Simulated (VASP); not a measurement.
Output of a VASP run:

File OUTCAR:
```
 ion  position               nearest neighbor table
   1  0.250  0.750  0.500-   5 2.61   6 2.61   7 2.61   8 2.61
   2  0.500  0.500  0.000-   5 2.61   6 2.61   7 2.61   8 2.61
   3  0.000  0.000  0.000-   7 2.65   6 2.65   8 2.65   5 2.65
   4  0.750  0.250  0.500-   8 2.65   5 2.65   7 2.65   6 2.65
   5  0.619  0.625  0.494-   1 2.61   2 2.61   3 2.65   4 2.65
   6  0.375  0.869  0.994-   1 2.61   2 2.61   4 2.65   3 2.65
   7  0.131  0.125  0.506-   1 2.61   2 2.61   4 2.65   3 2.65
   8  0.875  0.381  0.006-   1 2.61   2 2.61   3 2.65   4 2.65
  LATTYP: Found a body centered tetragonal cell.
 ALAT       =     6.1268542426
 C/A-ratio  =     1.9466307154
 Subroutine PRICEL returns:
 Original cell was already a primitive cell.
 Subroutine GETGRP returns: Found  8 space group operations
The static configuration has the point symmetry S_4 .
 The point group associated with its full space group is D_2d.
The dynamic configuration has the point symmetry S_4 .
 Subroutine INISYM returns: Found  8 space group operations
 Subroutine IBZKPT returns following result:
 Found     18 irreducible k-points:

 Following reciprocal coordinates:
            Coordinates               Weight
  0.000000  0.000000  0.000000      1.000000
  0.200000  0.000000  0.000000      8.000000
  0.400000  0.000000 -0.000000      8.000000
  0.200000  0.200000  0.000000      8.000000
  0.400000  0.200000 -0.000000     16.000000
 -0.400000  0.200000  0.000000     16.000000
 -0.200000  0.200000  0.000000      4.000000
  0.400000  0.400000 -0.000000      8.000000
 -0.400000  0.400000  0.000000      4.000000
  0.200000  0.200000  0.200000      8.000000
 -0.200000  0.200000  0.200000      4.000000
 -0.400000  0.400000  0.200000      8.000000
 -0.200000  0.400000  0.200000      8.000000
 -0.400000 -0.400000  0.200000      8.000000
 -0.200000 -0.400000  0.200000      8.000000
 -0.200000 -0.200000  0.200000      2.000000
 -0.400000  0.400000  0.400000      4.000000
 -0.400000 -0.400000  0.400000      2.000000
   k-points           NKPTS =     18   k-points in BZ     NKDIM =     18   number of bands    NBANDS=     43
   number of dos      NEDOS =    301   number of ions     NIONS =      8
   total plane-waves  NPLWV = 110592
   dimension x,y,z NGX =    48 NGY =   48 NGZ =   48
   dimension x,y,z NGXF=    96 NGYF=   96 NGZF=   96
   ions per type =               2   2   4
   PREC   = accura    normal or accurate (medium, high low for compatibility)
   ISTART =      0    job   : 0-new  1-cont  2-samecut
   ICHARG =      2    charge: 1-file 2-atom 10-const
   ISPIN  =      1    spin polarized calculation?
   LNONCOLLINEAR =      F non collinear calculations
   LSORBIT =      F    spin-orbit coupling
   INIWAV =      1    electr: 0-lowe 1-rand  2-diag
   ENCUT  =  400.0 eV  29.40 Ry    5.42 a.u.  12.02 12.02 12.02*2*pi/ulx,y,z
   NELM   =    100;   NELMIN=  2; NELMDL= -5     # of ELM steps
   EDIFF  = 0.1E-05   stopping-criterion for ELM
   LREAL  =      F    real-space projection
   NLSPLINE    = F    spline interpolate recip. space projectors
   LMAXMIX     =    4 max onsite mixed and CHGCAR
   VOSKOWN=      0    Vosko Wilk Nusair interpolation
   EDIFFG = -.2E-01   stopping-criterion for IOM
   NSW    =     60    number of steps for IOM
   NBLOCK =      1;   KBLOCK =     60    inner block; outer block
   IBRION =      2    ionic relax: 0-MD 1-quasi-New 2-CG
   NFREE  =      1    steps in history (QN), initial steepest desc. (CG)
   ISIF   =      3    stress and relaxation
   ISYM   =      2    0-nonsym 1-usesym 2-fastsym
   TEIN   =    0.0    initial temperature
   TEBEG  =    0.0;   TEEND  =   0.0 temperature during run
   SMASS  =  -3.00    Nose mass-parameter (am)
   PSTRESS=    0.0 pullay stress
   NELECT =      72.0000    total number of electrons
   EFERMI =   0.00;   METHOD = LEGACY
   ISMEAR =     0;   SIGMA  =   0.05  broadening in eV -4-tet -1-fermi 0-gaus
   IALGO  =     38    algorithm
   LDIAG  =      T    sub-space diagonalisation (order eigenvalues)
   IMIX   =      4    mixing-type and parameters
     AMIX     =   0.40;   BMIX     =  1.00
...
```

File OSZICAR:
```
       N       E                     dE             d eps       ncg     rms          rms(c)
DAV:   1     0.473557471048E+03    0.47356E+03   -0.28332E+04  1548   0.144E+03
DAV:   2    -0.841832686844E+02   -0.55774E+03   -0.54170E+03  1625   0.378E+02
DAV:   3    -0.162011780975E+03   -0.77829E+02   -0.76388E+02  1883   0.159E+02
DAV:   4    -0.165990360792E+03   -0.39786E+01   -0.39455E+01  1880   0.361E+01
DAV:   5    -0.166156598596E+03   -0.16624E+00   -0.16606E+00  2263   0.764E+00    0.125E+01
DAV:   6    -0.154400045879E+03    0.11757E+02   -0.12942E+01  1658   0.501E+01    0.104E+01
DAV:   7    -0.149389245102E+03    0.50108E+01   -0.26233E+00  1623   0.109E+01    0.620E+00
DAV:   8    -0.149735497272E+03   -0.34625E+00   -0.12658E+00  1647   0.793E+00    0.212E+00
DAV:   9    -0.148499881220E+03    0.12356E+01   -0.13700E+00  1581   0.751E+00    0.586E-01
DAV:  10    -0.149242890450E+03   -0.74301E+00   -0.32370E-01  1575   0.343E+00    0.507E-01
DAV:  11    -0.149340596472E+03   -0.97706E-01   -0.51384E-02  1828   0.119E+00    0.563E-01
DAV:  12    -0.149330475769E+03    0.10121E-01   -0.22303E-02  1596   0.951E-01    0.477E-01
DAV:  13    -0.149366310075E+03   -0.35834E-01   -0.35124E-02  1713   0.114E+00    0.120E-01
DAV:  14    -0.149367032020E+03   -0.72195E-03   -0.51882E-03  2096   0.334E-01    0.207E-01
DAV:  15    -0.149366483453E+03    0.54857E-03   -0.12151E-04  2039   0.590E-02    0.226E-01
DAV:  16    -0.149366621617E+03   -0.13816E-03   -0.43936E-03  1603   0.414E-01    0.169E-01
DAV:  17    -0.149364441980E+03    0.21796E-02   -0.39747E-03  2324   0.373E-01    0.143E-01
DAV:  18    -0.149366690154E+03   -0.22482E-02   -0.12153E-03  1602   0.200E-01    0.860E-02
DAV:  19    -0.149366641215E+03    0.48939E-04   -0.31669E-05  1981   0.360E-02    0.865E-02
DAV:  20    -0.149366657848E+03   -0.16632E-04   -0.37489E-06  1460   0.143E-02    0.898E-02
DAV:  21    -0.149367061596E+03   -0.40375E-03   -0.40156E-04  1616   0.148E-01    0.538E-02
DAV:  22    -0.149367103076E+03   -0.41480E-04   -0.57663E-05  1962   0.461E-02    0.514E-02
DAV:  23    -0.149367106305E+03   -0.32297E-05   -0.32683E-06  1418   0.157E-02    0.448E-02
DAV:  24    -0.149367104880E+03    0.14252E-05   -0.33795E-06  1423   0.136E-02    0.327E-02
DAV:  25    -0.149367104940E+03   -0.59520E-07   -0.15523E-06  1099   0.896E-03
   1 F= -.14936710E+03 E0= -.14936710E+03  d E =-.149367E+03
```

File OUTCAR:
```
------------------------ aborting loop because EDIFF is reached ----------------------------------------
  FORCE on cell =-STRESS in cart. coord.  units (eV):
  Direction    XX          YY          ZZ          XY          YZ          ZX
  --------------------------------------------------------------------------------------
  Total        0.1275811      0.1275811     -0.0317472      0.0000000      0.0000000      0.0000000
  in kB        0.9131257      0.9131257     -0.2272219      0.0000000      0.0000000      0.0000000
  external PRESSURE =       0.5330099 kB  Pullay stress =       0.0000000 kB
  volume of cell :      223.85
      direct lattice vectors                 reciprocal lattice vectors
    -3.063427121  3.063427121  5.963361329     0.000000000  0.163215895  0.083845330
     3.063427121 -3.063427121  5.963361329     0.163215895  0.000000000  0.083845330
     3.063427121  3.063427121 -5.963361329     0.163215895  0.163215895  0.000000000
 POSITION                                       TOTAL-FORCE (eV/Angst)
 -----------------------------------------------------------------------------------
      3.06343      0.00000      2.98168         0.000000     -0.000000      0.000000
      0.00000      0.00000      5.96336        -0.000000     -0.000000     -0.000000
      0.00000      0.00000      0.00000        -0.000000     -0.000000     -0.000000
      0.00000      3.06343      2.98168        -0.000000     -0.000000     -0.000000
      1.53171      1.49411      4.47252        -0.000000      0.000554     -0.000000
      4.55754      1.53171      1.49084         0.000554     -0.000000     -0.000000
      1.53171      1.56932     -1.49084        -0.000000     -0.000554     -0.000000
     -1.49411      1.53171      7.45420        -0.000554     -0.000000     -0.000000
 -----------------------------------------------------------------------------------
    total drift:                               -0.000349     -0.000349     -0.000141
  FREE ENERGIE OF THE ION-ELECTRON SYSTEM (eV)
  ---------------------------------------------------
  free  energy   TOTEN  =      -149.3671049396 eV

  energy  without entropy=     -149.3671049394  energy(sigma->0) =     -149.36710494

 reached required accuracy - stopping structural energy minimisation
```
(Selected blocks of OUTCAR.)

**POSCAR**
```
InAgSe2
1
   -3.0634271213     3.0634271213     5.9633613287
    3.0634271213    -3.0634271213     5.9633613287
    3.0634271213     3.0634271213    -5.9633613287
In Ag Se
2 2 4
Direct
  0.2500000000   0.7500000000   0.5000000000
  0.5000000000   0.5000000000   0.0000000000
  0.0000000000   1.0000000000   0.0000000000
  0.7500000000   0.2500000000   0.5000000000
  0.6188622000   0.6250000000   0.4938622000
  0.3750000000   0.8688622000   0.9938622000
  0.1311378000   0.1250000000   0.5061378000
  0.8750000000   0.3811378000   0.0061378000
```

Task: Reconstruct the remaining input files.

Result: This is not unique; one that fits is the input of the run itself, r2SCAN meta-GGA, plane waves, VASP's PBE PAW potentials (set 64).

### INCAR
```
SYSTEM = InAgSe2
PREC = Accurate; ENCUT = 400; LREAL = .False.
LASPH = .True.
EDIFF = 1E-6; NELM = 100; ALGO = Normal
LMAXMIX = 4; LMIXTAU = .True.
ISMEAR = 0; SIGMA = 0.05
METAGGA = R2SCAN
IBRION = 2; NSW = 60; ISIF = 3
EDIFFG = -0.02
LWAVE = .False.; LCHARG = .False.
```

### KPOINTS
```
Automatic mesh
0
Gamma
5 5 5
0 0 0
```

POTCAR, in this order: In_d Ag Se (PBE.64 set). Program: vasp_std.

The structure comes from a computed database's InAgSe2 entry (I-42d); how it stands against other phases isn't given here. It was relaxed first. The start is the result of an earlier pass.
